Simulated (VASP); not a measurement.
Computed with PBE GGA, VASP's PBE PAW potentials (set 64) (plane waves; VASP).

Input for VASP

### INCAR
```
ALGO = Normal
EDIFF = 1E-6
EDIFFG = -0.02
ENCUT = 520
GGA = PE
IBRION = 2
ISIF = 3
ISMEAR = 1
LASPH = .TRUE.
LCHARG = .FALSE.
LMAXMIX = 4
LREAL = .FALSE.
LWAVE = .FALSE.
NELM = 100
NSW = 60
PREC = Accurate
SIGMA = 0.1
SYSTEM = Mg3Sb2
```

**KPOINTS**
```
Automatic mesh
0
Gamma
7 7 4
0 0 0
```

File POSCAR:
```
Mg3Sb2
1
    2.3017061002    -3.9866720729    -0.0000000000
    2.3017061002     3.9866720729     0.0000000000
    0.0000000000     0.0000000000     7.2540362695
Mg Sb
3 2
Direct
  0.0000000000   0.0000000000   0.0000000000
  0.3333330000   0.6666670000   0.6334638886
  0.6666670000   0.3333330000   0.3665361114
  0.3333330000   0.6666670000   0.2259473703
  0.6666670000   0.3333330000   0.7740526297
```

POTCAR, in this order: Mg Sb (PBE.64 set). Program: vasp_std.

Task: Predict the energy per atom (σ→0).

Result: 
| Quantity | Value |
|---|---|
| energy per atom (σ→0) | -282.6 kJ/mol-atom |

OSZICAR:
```
...
DAV:   5    -0.146431418500E+02    0.59629E-08   -0.94442E-07   436   0.655E-03
   3 F= -.14643142E+02 E0= -.14643226E+02  d E =-.347444E-03
       N       E                     dE             d eps       ncg     rms          rms(c)
DAV:   1    -0.146432556008E+02   -0.11374E-03   -0.92583E-04   692   0.206E-01    0.109E-02
DAV:   2    -0.146432512821E+02    0.43186E-05   -0.23423E-05   780   0.345E-02    0.664E-03
DAV:   3    -0.146432500826E+02    0.11995E-05   -0.58712E-06   728   0.122E-02    0.171E-03
DAV:   4    -0.146432502516E+02   -0.16898E-06   -0.17991E-07   368   0.325E-03
   4 F= -.14643250E+02 E0= -.14643336E+02  d E =-.108402E-03
```

The compound is Mg3Sb2 in the a-la2o3 structure. This run relaxes it. Symmetry was kept, so distortions that lower it aren't found. The start is the result of an earlier pass.
